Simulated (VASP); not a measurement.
All values below come from PBE GGA with D3 dispersion (zero damping), VASP's PBE PAW potentials (set 64) (plane waves; VASP).

A VASP calculation is set up with these files.

**INCAR**
```
ALGO=Normal
EDIFF=1E-7
EDIFFG=-0.01
ENCUT=520
GGA=PE
IBRION=2
ISIF=4
ISMEAR=0
IVDW=11
LASPH=.TRUE.
LCHARG=.FALSE.
LMAXMIX=4
LREAL=.FALSE.
LWAVE=.FALSE.
NELM=100
NSW=30
PREC=Accurate
SIGMA=0.05
SYSTEM=Mg3Sb2
```

KPOINTS:
```
Automatic mesh
0
Gamma
6 6 3
0 0 0
```

### POSCAR
```
Mg3Sb2
1.0
  2.2983341163  -3.9808316217   0.0000000000
  2.2983341163   3.9808316217   0.0000000000
  0.0000000000   0.0000000000   7.2723442848
Mg Sb
3 2
Cartesian
  0.0000000000   0.0000000000   7.2723442848
  2.2983341163   1.3269465278   4.5991037582
  2.2983341163  -1.3269465278   2.6732405266
  2.2983341163   1.3269465278   1.6387785396
  2.2983341163  -1.3269465278   5.6335657452
```

POTCAR, in this order: Mg Sb (PBE.64 set). Program: vasp_std.

The run wrote:

### OUTCAR
```
 ion  position               nearest neighbor table
   1  0.000  0.000  0.000-   4 3.12   5 3.12   5 3.12   4 3.12   5 3.12   4 3.12
   2  0.333  0.667  0.632-   5 2.85   5 2.85   5 2.85   4 2.96   3 3.28   3 3.28   3 3.28
   3  0.667  0.333  0.368-   4 2.85   4 2.85   4 2.85   5 2.96   2 3.28   2 3.28   2 3.28
   4  0.333  0.667  0.225-   3 2.85   3 2.85   3 2.85   2 2.96   1 3.12   1 3.12   1 3.12
   5  0.667  0.333  0.775-   2 2.85   2 2.85   2 2.85   3 2.96   1 3.12   1 3.12   1 3.12
  LATTYP: Found a hexagonal cell.
 ALAT       =     4.5966683707
 C/A-ratio  =     1.5820902659
 Subroutine PRICEL returns:
 Original cell was already a primitive cell.
 Subroutine GETGRP returns: Found 12 space group operations
The static configuration has the point symmetry D_3d.
The dynamic configuration has the point symmetry D_3d.
 Subroutine INISYM returns: Found 12 space group operations
 Subroutine IBZKPT returns following result:
 Found     17 irreducible k-points:

 Following reciprocal coordinates:
            Coordinates               Weight
  0.000000  0.000000  0.000000      1.000000
  0.166667  0.000000  0.000000      6.000000
  0.333333  0.000000  0.000000      6.000000
  0.500000  0.000000  0.000000      3.000000
  0.166667  0.166667  0.000000      6.000000
...
```

### OSZICAR
```
       N       E                     dE             d eps       ncg     rms          rms(c)
DAV:   1     0.482439765451E+02    0.48244E+02   -0.52075E+03   408   0.101E+03
DAV:   2    -0.112508357997E+02   -0.59495E+02   -0.54353E+02   520   0.135E+02
DAV:   3    -0.151516141030E+02   -0.39008E+01   -0.38380E+01   524   0.372E+01
DAV:   4    -0.152197259380E+02   -0.68112E-01   -0.67983E-01   476   0.553E+00
DAV:   5    -0.152208203506E+02   -0.10944E-02   -0.10943E-02   496   0.847E-01    0.436E+00
DAV:   6    -0.147222441887E+02    0.49858E+00   -0.69745E-01   456   0.386E+00    0.268E+00
DAV:   7    -0.146187726099E+02    0.10347E+00   -0.47544E-01   496   0.331E+00    0.103E+00
DAV:   8    -0.146180126796E+02    0.75993E-03   -0.22097E-02   460   0.941E-01    0.483E-02
DAV:   9    -0.146180065145E+02    0.61651E-05   -0.61970E-04   488   0.188E-01    0.300E-02
DAV:  10    -0.146180670059E+02   -0.60491E-04   -0.10204E-04   448   0.665E-02    0.105E-02
DAV:  11    -0.146180795692E+02   -0.12563E-04   -0.19508E-05   456   0.279E-02    0.639E-03
DAV:  12    -0.146180805283E+02   -0.95906E-06   -0.42962E-06   500   0.116E-02    0.303E-03
DAV:  13    -0.146180806577E+02   -0.12941E-06   -0.55269E-07   444   0.451E-03    0.425E-04
DAV:  14    -0.146180806098E+02    0.47889E-07   -0.83154E-08   336   0.172E-03
   1 F= -.15853011E+02 E0= -.15852995E+02  d E =-.158530E+02
       N       E                     dE             d eps       ncg     rms          rms(c)
DAV:   1    -0.146181179359E+02   -0.37278E-04   -0.98468E-03   452   0.613E-01    0.305E-02
DAV:   2    -0.146181096030E+02    0.83329E-05   -0.39903E-04   488   0.120E-01    0.177E-02
DAV:   3    -0.146180852105E+02    0.24393E-04   -0.51599E-05   504   0.394E-02    0.334E-03
DAV:   4    -0.146180850664E+02    0.14406E-06   -0.50652E-06   480   0.128E-02    0.168E-03
DAV:   5    -0.146180850783E+02   -0.11927E-07   -0.13225E-07   348   0.244E-03
   2 F= -.15853622E+02 E0= -.15853612E+02  d E =-.610929E-03
       N       E                     dE             d eps       ncg     rms          rms(c)
DAV:   1    -0.146177336720E+02    0.35139E-03   -0.23150E-02   444   0.940E-01    0.469E-02
DAV:   2    -0.146177125834E+02    0.21089E-04   -0.94075E-04   488   0.184E-01    0.272E-02
DAV:   3    -0.146176544316E+02    0.58152E-04   -0.12126E-04   504   0.604E-02    0.522E-03
DAV:   4    -0.146176539286E+02    0.50301E-06   -0.12110E-05   484   0.198E-02    0.256E-03
DAV:   5    -0.146176539601E+02   -0.31509E-07   -0.33985E-07   428   0.383E-03
   3 F= -.15854118E+02 E0= -.15854113E+02  d E =-.110654E-02
       N       E                     dE             d eps       ncg     rms          rms(c)
DAV:   1    -0.146173352226E+02    0.31871E-03   -0.39039E-03   444   0.386E-01    0.192E-02
DAV:   2    -0.146173321194E+02    0.31033E-05   -0.15945E-04   480   0.758E-02    0.111E-02
DAV:   3    -0.146173226565E+02    0.94629E-05   -0.20388E-05   500   0.248E-02    0.217E-03
DAV:   4    -0.146173226068E+02    0.49736E-07   -0.20575E-06   472   0.817E-03    0.106E-03
DAV:   5    -0.146173226125E+02   -0.57822E-08   -0.52360E-08   288   0.160E-03
   4 F= -.15854165E+02 E0= -.15854162E+02  d E =-.115389E-02
       N       E                     dE             d eps       ncg     rms          rms(c)
DAV:   1    -0.146173492276E+02   -0.26621E-04   -0.21868E-03   460   0.291E-01    0.161E-02
DAV:   2    -0.146173419694E+02    0.72582E-05   -0.11846E-04   460   0.696E-02    0.922E-03
DAV:   3    -0.146173357004E+02    0.62690E-05   -0.14476E-05   504   0.217E-02    0.285E-03
DAV:   4    -0.146173353908E+02    0.30960E-06   -0.23206E-06   448   0.928E-03    0.102E-03
DAV:   5    -0.146173353787E+02    0.12063E-07   -0.22776E-07   376   0.289E-03
   5 F= -.15854230E+02 E0= -.15854226E+02  d E =-.646738E-04
```

### OUTCAR
```
------------------------ aborting loop because EDIFF is reached ----------------------------------------
 Edisp (eV)   -1.23689
  FORCE on cell =-STRESS in cart. coord.  units (eV):
  Direction    XX          YY          ZZ          XY          YZ          ZX
  --------------------------------------------------------------------------------------
  Total      -1.06081    -1.06081    -1.08296     0.00000     0.00000     0.00000
  in kB     -12.77192   -12.77193   -13.03859     0.00000     0.00000     0.00000
  external pressure =      -12.86 kB  Pullay stress =        0.00 kB
  volume of cell :      133.07
      direct lattice vectors                 reciprocal lattice vectors
     2.294526450 -3.974236533  0.000000000     0.217909887 -0.125810328 -0.000000000
     2.294526450  3.974236533 -0.000000000     0.217909887  0.125810328 -0.000000000
     0.000000000  0.000000000  7.296500618     0.000000000  0.000000000  0.137052000
 POSITION                                       TOTAL-FORCE (eV/Angst)
 -----------------------------------------------------------------------------------
      0.00000      0.00000      7.29650         0.000000     -0.000000      0.000000
      2.29453      1.32475      4.61349        -0.000000     -0.000000     -0.002030
      2.29453     -1.32475      2.68301         0.000000      0.000000      0.002030
      2.29453      1.32475      1.65648        -0.000000      0.000000      0.003735
      2.29453     -1.32475      5.64002        -0.000000     -0.000000     -0.003735
 -----------------------------------------------------------------------------------
    total drift:                                0.000000      0.000000      0.000000
  FREE ENERGIE OF THE ION-ELECTRON SYSTEM (eV)
  ---------------------------------------------------
  free  energy   TOTEN  =       -15.8542295975 eV

  energy  without entropy=      -15.8542225075  energy(sigma->0) =      -15.85422605

 reached required accuracy - stopping structural energy minimisation
```
(Selected blocks of OUTCAR.)

CONTCAR:
```
Mg3Sb2
   1.00000000000000
     2.2945264496854128   -3.9742365329888991    0.0000000000000000
     2.2945264496854128    3.9742365329888991   -0.0000000000000000
     0.0000000000000000    0.0000000000000000    7.2965006180944760
  Mg              Sb
     3     2
Direct
     0.0000000000000000    0.0000000000000000    1.0000000000000000
     0.3333330000000032    0.6666669999999968    0.6322881716375902
     0.6666669999999968    0.3333330000000032    0.3677118283624098
     0.3333330000000032    0.6666669999999968    0.2270242218082499
     0.6666669999999968    0.3333330000000032    0.7729757781917501
```

OUTCAR:
```
 val. band max:        4.3266886531   @ k =   0.0000   0.0000   0.0000

 cond. band min:       4.5546571647   @ k =   0.5000   0.0000   0.3333


 Fermi energy:         4.4313173573

 k-point     1 :       0.0000    0.0000    0.0000
  band No.  band energies     occupation
      1      -5.8790      2.00000
      2      -4.6782      2.00000
      3      -0.5244      2.00000
      4       3.2860      2.00000
      5       3.2861      2.00000
      6       3.9704      2.00000
      7       3.9704      2.00000
      8       4.3267      1.99692
      9       5.3639      0.00000
     10       5.5643      0.00000
     11       7.3966      0.00000
     12       7.3966      0.00000

 k-point     2 :       0.1667    0.0000    0.0000
  band No.  band energies     occupation
      1      -5.6934      2.00000
      2      -4.5723      2.00000
      3      -0.2878      2.00000
      4       1.9014      2.00000
      5       2.6690      2.00000
      6       2.8449      2.00000
      7       3.9158      2.00000
      8       4.0624      2.00000
      9       5.9915      0.00000
     10       6.4747      0.00000
     11       7.2484      0.00000
     12       7.7035      0.00000

 k-point     3 :       0.3333    0.0000    0.0000
  band No.  band energies     occupation
      1      -5.2073      2.00000
      2      -4.3862      2.00000
      3       0.2396      2.00000
      4       0.4963      2.00000
      5       1.2357      2.00000
      6       2.3026      2.00000
      7       3.1047      2.00000
      8       3.6183      2.00000
      9       5.0581      0.00000
     10       6.4289      0.00000
     11       6.7680      0.00000
     12       7.3471      0.00000

 k-point     4 :       0.5000    0.0000    0.0000
  band No.  band energies     occupation
      1      -4.8043      2.00000
      2      -4.3972      2.00000
      3      -0.2713      2.00000
      4       0.6106      2.00000
      5       1.1460      2.00000
      6       2.0978      2.00000
...
```

Unless said otherwise, spin-orbit coupling is left out, though it shifts the bands of the heavy elements here.

The compound is Mg3Sb2 in the a-la2o3 structure. This cell is one point of a volume scan, at 1.03 of the reference volume. Symmetry was kept, so distortions that lower it aren't found.
